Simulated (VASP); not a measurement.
Consider the following.

```xyz
2
Lattice="4.0905 0.0000 0.0000 0.0000 4.0905 0.0000 0.0000 0.0000 4.0905" Properties=species:S:1:pos:R:3 pbc="T T T"
Cs     0.0000     0.0000     0.0000
Cl     2.0453     2.0453     2.0453
```

All values below come from optB86b-vdW, VASP's PBE PAW potentials (set 64) (plane waves; VASP). Run with 520 eV cut-off, 7×7×7 Γ-centred mesh, tetrahedra with Blöchl corrections, potentials Cs_sv Cl.

Unless said otherwise, spin-orbit coupling is left out, though it shifts the bands of the heavy elements here.

Problem. Tabulate the total density of states (states/eV per cell) against energy (eV; zero at the valence-band maximum or, without a gap, the Fermi level).

Solution. 
(E (eV), DOS (states/eV)): (-9.95, 0.00); (-9.71, 0.00); (-9.47, 0.00); (-9.23, 0.00); (-8.99, 0.00); (-8.75, 0.00); (-8.51, 0.00); (-8.27, 0.00); (-8.03, 0.00); (-7.79, 0.00); (-7.55, 0.00); (-7.31, 0.00); (-7.07, 0.00); (-6.83, 0.00); (-6.59, 2.49); (-6.35, 6.88); (-6.11, 4.47); (-5.87, 7.06); (-5.63, 2.23); (-5.39, 0.00); (-5.27, 0.00); (-5.03, 0.00); (-4.79, 0.00); (-4.55, 0.00); (-4.31, 0.00); (-4.07, 0.00); (-3.83, 0.00); (-3.59, 0.00); (-3.35, 0.00); (-3.11, 0.00); (-2.87, 0.00); (-2.63, 0.00); (-2.39, 0.00); (-2.15, 0.00); (-1.91, 0.00); (-1.67, 0.00); (-1.43, 0.00); (-1.19, 0.10); (-0.95, 2.59); (-0.71, 8.47); (-0.47, 5.46); (-0.23, 10.6); (0.01, 0.21); (0.25, 0.00); (0.49, 0.00); (0.73, 0.00); (0.97, 0.00); (1.21, 0.00); (1.45, 0.00); (1.69, 0.00); (1.93, 0.00); (2.17, 0.00); (2.41, 0.00); (2.65, 0.00); (2.89, 0.00); (3.13, 0.00); (3.37, 0.00); (3.61, 0.00); (3.85, 0.00); (4.09, 0.00); (4.21, 0.00); (4.45, 0.00); (4.69, 0.00); (4.93, 0.00); (5.17, 0.00); (5.41, 0.05); (5.65, 0.24); (5.89, 0.50); (6.13, 1.08); (6.37, 2.51); (6.61, 2.80); (6.85, 3.14); (7.09, 2.94); (7.33, 2.29); (7.57, 1.71); (7.81, 1.27); (8.05, 2.50); (8.29, 5.77); (8.53, 3.62); (8.77, 1.56)
Within 2 eV below the valence-band maximum the largest weight inside VASP's projection spheres is Cl p.

The compound is CsCl in the CsCl type structure. It was relaxed first.
